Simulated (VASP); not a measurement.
VASP runs on SnSe (space group Pnma) share one base input (PBE GGA, plane waves, VASP's PBE PAW potentials (set 64)) and change the settings named in each case.

KPOINTS:
```
Automatic mesh
0
Gamma
1 3 3
0 0 0
```

### POSCAR
```
SnSe
11.595640
  1.0000000000   0.0000000000   0.0000000000
  0.0000000000   0.3537454595   0.0000000000
  0.0000000000   0.0000000000   0.4030113905
Sn Se
4 4
Direct
  0.6187900000   0.7500000000   0.3765500000
  0.3812100000   0.2500000000   0.6234500000
  0.8812100000   0.2500000000   0.8765500000
  0.1187900000   0.7500000000   0.1234500000
  0.1485500000   0.2500000000   0.5091800000
  0.8514500000   0.7500000000   0.4908200000
  0.3514500000   0.7500000000   0.0091800000
  0.6485500000   0.2500000000   0.9908200000
```

### INCAR
```
SYSTEM = SnSe
PREC = Accurate
ENCUT = 300
EDIFF = 1E-6
NELM = 100
ALGO = Normal
LREAL = .FALSE.
LASPH = .TRUE.
ISMEAR = 0
SIGMA = 0.01
GGA = PE
LMAXMIX = 4
LWAVE = .FALSE.
LCHARG = .FALSE.
ISIF = 2
```

POTCAR, in this order: Sn_d Se (PBE.64 set). Program: vasp_std.

```json
[
 {"change": "base run", "E(σ→0) (eV/atom)": "-4.0386", "pressure (GPa)": "2.36", "largest force (eV/Å)": "0.192"},
 {"change": "GGA removed, POTCAR Sn_d Se (LDA.64 set)", "E(σ→0) (eV/atom)": "-4.6591", "pressure (GPa)": "-1.78", "largest force (eV/Å)": "0.175"},
 {"change": "GGA_COMPAT = .FALSE., LNONCOLLINEAR = .TRUE., LSORBIT = .TRUE., MAGMOM = 0.0 0.0 0.0 0.0 0.0 0.0 0.0 0.0 0.0 0.0 0.0 0.0 0.0 0.0 0.0 0.0 0.0 0.0 0.0 0.0 0.0 0.0 0.0 0.0, program vasp_ncl", "E(σ→0) (eV/atom)": "-4.0709", "pressure (GPa)": "[?]", "largest force (eV/Å)": "[?]"},
 {"change": "KPOINTS 1×1×1 Γ-centred mesh", "E(σ→0) (eV/atom)": "-3.4268", "pressure (GPa)": "9.72", "largest force (eV/Å)": "2.819"}
]
```

Problem. Some entries are withheld; supply them.

Solution. 
- GGA_COMPAT = .FALSE., LNONCOLLINEAR = .TRUE., LSORBIT = .TRUE., MAGMOM = 0.0 0.0 0.0 0.0 0.0 0.0 0.0 0.0 0.0 0.0 0.0 0.0 0.0 0.0 0.0 0.0 0.0 0.0 0.0 0.0 0.0 0.0 0.0 0.0, program vasp_ncl, pressure (GPa): 2.38
- GGA_COMPAT = .FALSE., LNONCOLLINEAR = .TRUE., LSORBIT = .TRUE., MAGMOM = 0.0 0.0 0.0 0.0 0.0 0.0 0.0 0.0 0.0 0.0 0.0 0.0 0.0 0.0 0.0 0.0 0.0 0.0 0.0 0.0 0.0 0.0 0.0 0.0, program vasp_ncl, largest force (eV/Å): 0.188

Energies of different potentials or functionals have different zeros.  Unless said otherwise, spin-orbit coupling is left out, though it shifts the bands of the heavy elements here. At 300 eV the pressure can carry a Pulay error. The 1×3×3 mesh is coarse too, and no denser one is shown, so the pressures and forces aren't converged values for SnSe; compare them only between rows on the same mesh.

Left out are runs that ran out of time, are held back, or changed the cell or the kind of run, fixed moments of cells without a moment, rows past the twelfth, gaps on odd meshes, pressures of charged cells and columns that move by less than the noise.

The structure comes from a computed database's SnSe entry; how it stands against other phases isn't given here. The cell was not relaxed at this level, forces remain on its atoms, its lattice was scaled by up to 2.5 %.
